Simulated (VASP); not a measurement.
All values below come from r2SCAN meta-GGA, VASP's PBE PAW potentials (set 64) (plane waves; VASP 6.6.1). Each cell was relaxed at this level, without spin-orbit coupling.

Task: Which of these comes out without a gap?
A. ZnSiP2, I-42d (122)
B. Al2Cu, I4/mcm (140)
C. MoTe2, P6_3/mmc (194)
D. SrTe, Fm-3m (225)

Result: B, Al2Cu, I4/mcm (140). The others have gaps of 2.15 eV (SrTe, Fm-3m (225)), 1.01 eV (MoTe2, P6_3/mmc (194)), 1.56 eV (ZnSiP2, I-42d (122)).
